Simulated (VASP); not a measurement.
VASP input:

**POSCAR**
```
Ru
1
    1.3821000000    -2.3938680000     0.0000000000
    1.3821000000     2.3938680000     0.0000000000
    0.0000000000     0.0000000000     4.3656000000
Ru
2
Direct
  0.3333330000   0.6666670000   0.2500000000
  0.6666670000   0.3333330000   0.7500000000
```

File KPOINTS:
```
Automatic mesh
0
Gamma
11 11 6
0 0 0
```

**INCAR**
```
SYSTEM = Ru
PREC = Accurate
ENCUT = 180
EDIFF = 1E-6
NELM = 100
ALGO = Normal
LREAL = .FALSE.
LASPH = .TRUE.
ISMEAR = 1
SIGMA = 0.1
GGA = PE
LMAXMIX = 4
LWAVE = .FALSE.
LCHARG = .FALSE.
ISIF = 3
IBRION = 2
NSW = 40
EDIFFG = -0.01
```

POTCAR, in this order: Ru_pv (PBE.64 set). Program: vasp_std.

Does this input run properly? What does VASP do?

There is a fault: ENCUT is too low for a cell relaxation, so a huge spurious (Pulay) stress, about 231 GPa in size and pulling the cell inwards, makes the first trial step change the cell far too much. VASP then stops with an error, before any relaxed volume is reached: Orbital orthonormalization failed in the inversion of matrix LAPACK: Routine ZPOTRF failed! kpoint: 1 spin: 1 Possible solutions for this issue are: - Please check whether the atoms are too close to each other. - Decreasing POTIM might help during relaxations or MDs. - Deleting CHGCAR or WAVECAR if incompatible with the structure. - Try calculating without symmetrizing (ISYM = 0 or ISYM = -1). ----> I REFUSE TO CONTINUE WITH THIS SICK JOB ... BYE!!! <----

### standard output
```
 POSCAR found type information on POSCAR Ru
 POSCAR found :  1 types and       2 ions
 Reading from existing POTCAR
 Reading from existing POTCAR
 LDA part: xc-table for (Slater+PW92), standard interpolation
 POSCAR, INCAR and KPOINTS ok, starting setup
 WAVECAR not read
 entering main loop
       N       E                     dE             d eps       ncg     rms          rms(c)
DAV:   1     0.101157177035E+03    0.10116E+03   -0.10994E+04  2928   0.804E+02
DAV:   2    -0.169153239600E+02   -0.11807E+03   -0.11453E+03  2484   0.267E+02
DAV:   3    -0.187791522077E+02   -0.18638E+01   -0.18439E+01  2386   0.326E+01
DAV:   4    -0.187922291748E+02   -0.13077E-01   -0.12652E-01  2506   0.239E+00
DAV:   5    -0.187925486022E+02   -0.31943E-03   -0.31943E-03  2678   0.297E-01    0.223E+01
DAV:   6    -0.166057672803E+02    0.21868E+01   -0.57379E+00  2330   0.225E+01    0.486E+00
DAV:   7    -0.164939068259E+02    0.11186E+00   -0.46572E-01  2358   0.602E+00    0.697E-01
DAV:   8    -0.164939317959E+02   -0.24970E-04   -0.34574E-03  2800   0.459E-01    0.396E-01
DAV:   9    -0.164946306757E+02   -0.69888E-03   -0.14394E-03  2366   0.340E-01    0.232E-02
DAV:  10    -0.164946463574E+02   -0.15682E-04   -0.16627E-05  2762   0.297E-02    0.996E-03
DAV:  11    -0.164946526323E+02   -0.62749E-05   -0.87700E-07  1310   0.807E-03    0.298E-03
DAV:  12    -0.164946525746E+02    0.57636E-07   -0.21160E-07  1170   0.462E-03
   1 F= -.16494653E+02 E0= -.16494747E+02  d E =-.164947E+02
 curvature:   0.00 expect dE= 0.000E+00 dE for cont linesearch  0.000E+00
 trial: gam= 0.00000 g(F)=  0.354E-40 g(S)=  0.126E+03 ort = 0.000E+00 (trialstep = 0.100E+01)
 search vector abs. value=  0.126E+03
 bond charge predicted

 -----------------------------------------------------------------------------
|                                                                             |
|     EEEEEEE  RRRRRR   RRRRRR   OOOOOOO  RRRRRR      ###     ###     ###     |
|     E        R     R  R     R  O     O  R     R     ###     ###     ###     |
|     E        R     R  R     R  O     O  R     R     ###     ###     ###     |
|     EEEEE    RRRRRR   RRRRRR   O     O  RRRRRR       #       #       #      |
|     E        R   R    R   R    O     O  R   R                               |
|     E        R    R   R    R   O     O  R    R      ###     ###     ###     |
|     EEEEEEE  R     R  R     R  OOOOOOO  R     R     ###     ###     ###     |
|                                                                             |
|     Orbital orthonormalization failed in the inversion of matrix            |
|     LAPACK: Routine ZPOTRF failed! kpoint: 1 spin: 1                        |
|                                                                             |
|     Possible solutions for this issue are:                                  |
|     - Please check whether the atoms are too close to each other.           |
|     - Decreasing POTIM might help during relaxations or MDs.                |
|     - Deleting CHGCAR or WAVECAR if incompatible with the structure.        |
|     - Try calculating without symmetrizing (ISYM = 0 or ISYM = -1).         |
|                                                                             |
|       ---->  I REFUSE TO CONTINUE WITH THIS SICK JOB ... BYE!!! <----       |
|                                                                             |
 -----------------------------------------------------------------------------
```

To mend it, set ENCUT = 400.

The mended run (PBE GGA, plane waves, VASP's PBE PAW potentials (set 64)) converges, and its OSZICAR ends with
```
   9 F= -.18462180E+02 E0= -.18462184E+02  d E =-.553787E-05
```

The compound is Ru in the hcp structure. The mended run relaxed the cell at this level, keeping the plane-wave basis set of the starting cell.
